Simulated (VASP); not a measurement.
Input:

```yaml
crystal:
  lattice:
    - [1.46242, -2.53299, 0.00000]
    - [1.46242, 2.53299, 0.00000]
    - [0.00000, 0.00000, 2.84838]
  atoms:
    - { symbol: W, position: [0.00000, 0.00000, 0.00000] }
    - { symbol: C, position: [0.33333, 0.66667, 0.50000] }
```

Computed with PBE GGA, VASP's PBE PAW potentials (set 64) (plane waves; VASP 6.6.1). Numerical set-up: 600 eV cut-off, 14×14×12 Γ-centred mesh, first-order Methfessel-Paxton smearing of 0.10 eV, potentials W_sv C.

Each row applies one change to this cell, which was relaxed at other settings and keeps the small stress of the first row; at a fixed cut-off the stress holds a Pulay part, so it need not integrate to ΔE exactly. Stress is in GPa, positive when the cell is compressed.

```
change                                    ΔE (meV/atom)     σxx     σyy     σzz  largest shear component, with its sign (GPa)  largest force (eV/Å)
----------------------------------------  -------------  ------  ------  ------  --------------------------------------------  --------------------
none                                                0.0   -0.17   -0.17    0.61                                          0.00                 0.000
atom 1 (W) moved by 0.150 Å along y                77.9    7.05   -3.04    5.07                                          0.00                 2.008
isotropic strain of +0.5 %                          [?]     [?]     [?]     [?]                                           [?]                   [?]
isotropic strain of +3.0 %                         92.3  -26.94  -26.94  -31.02                                          0.00                 0.000
atom 1 (W) moved by 0.075 Å along x                 [?]     [?]     [?]     [?]                                           [?]                   [?]
biaxial strain of +2.0 % in the xy plane           23.4  -17.03  -17.03   -5.42                                          0.00                 0.000
```

Q: Fill in the missing entries.

A: 
- isotropic strain of +0.5 %, ΔE (meV/atom): 2.6
- isotropic strain of +0.5 %, σxx: -5.49
- isotropic strain of +0.5 %, σyy: -5.49
- isotropic strain of +0.5 %, σzz: -5.61
- isotropic strain of +0.5 %, largest shear component, with its sign (GPa): 0.00
- isotropic strain of +0.5 %, largest force (eV/Å): 0.000
- atom 1 (W) moved by 0.075 Å along x, ΔE (meV/atom): 21.0
- atom 1 (W) moved by 0.075 Å along x, σxx: 0.35
- atom 1 (W) moved by 0.075 Å along x, σyy: 0.45
- atom 1 (W) moved by 0.075 Å along x, σzz: 1.81
- atom 1 (W) moved by 0.075 Å along x, largest shear component, with its sign (GPa): 2.83
- atom 1 (W) moved by 0.075 Å along x, largest force (eV/Å): 1.117

The compound is WC in the wc structure.
